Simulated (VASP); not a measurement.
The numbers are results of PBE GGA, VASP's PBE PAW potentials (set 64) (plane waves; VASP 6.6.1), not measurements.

VASP input:

**INCAR**
```
! general
SYSTEM =ZrO2
PREC   =Accurate
ENCUT  =620
LREAL  =.FALSE.
LASPH  =.TRUE.   ! aspherical one-centre terms

! electronic loop
EDIFF  =1E-6
NELM   =100   ! most electronic steps
ALGO   =Normal
LMAXMIX=4   ! l cut-off of mixed one-centre charges

! smearing
ISMEAR =0   ! Gaussian
SIGMA  =0.05

! functional
GGA    =PE   ! PBE

! ions
IBRION =2   ! conjugate gradients
NSW    =40
ISIF   =3   ! ions, shape and volume
EDIFFG =-0.02   ! ionic stop
PSTRESS=450

! output
LWAVE  =.FALSE.
LCHARG =.FALSE.
```

KPOINTS:
```
Automatic
0
G
  8 8 8
0 0 0
```

POSCAR:
```
ZrO2
1.0
  0.0000000000   2.3584999176   2.3584999176
  2.3584999176   0.0000000000   2.3584999176
  2.3584999176   2.3584999176   0.0000000000
Zr O
1 2
Direct
  1.0000000000   0.0000000000   0.0000000000
  0.2500000000   0.2500000000   0.2500000000
  0.7500000000   0.7500000000   0.7500000000
```

POTCAR, in this order: Zr_sv O (PBE.64 set). Program: vasp_std.

Energy and stress use the plane-wave basis of the starting cell.

### Question
Predict the energy per atom (σ→0), volume per atom, band gap (on the k-mesh).

### Answer

```
Quantity                          Result
------------------------  --------------
energy per atom (σ→0)     -9.333 eV/atom
band gap (on the k-mesh)         3.69 eV
volume per atom             9.69 Å³/atom
```

OSZICAR:
```
...
       N       E                     dE             d eps       ncg     rms          rms(c)
DAV:   1    -0.279978073635E+02   -0.25962E-04   -0.41819E-08   480   0.241E-03    0.541E-04
DAV:   2    -0.279978073558E+02    0.76293E-08   -0.29622E-09   512   0.635E-04
  11 F= -.19836753E+02 E0= -.19836753E+02  d E =-.102242E-06
       N       E                     dE             d eps       ncg     rms          rms(c)
DAV:   1    -0.279978593903E+02   -0.52027E-04   -0.15295E-07   480   0.456E-03    0.113E-03
DAV:   2    -0.279978593871E+02    0.31719E-08   -0.11224E-08   488   0.120E-03
  12 F= -.19836753E+02 E0= -.19836753E+02  d E =-.470983E-06
```

The compound is ZrO2 in the fluorite structure, the high-temperature cubic form, which is unstable at 0 K and ambient pressure, where the monoclinic form is the stable one; under high pressure denser forms take its place. This run relaxes it under an external pressure of 45 GPa. Symmetry was kept, so distortions that lower it aren't found.
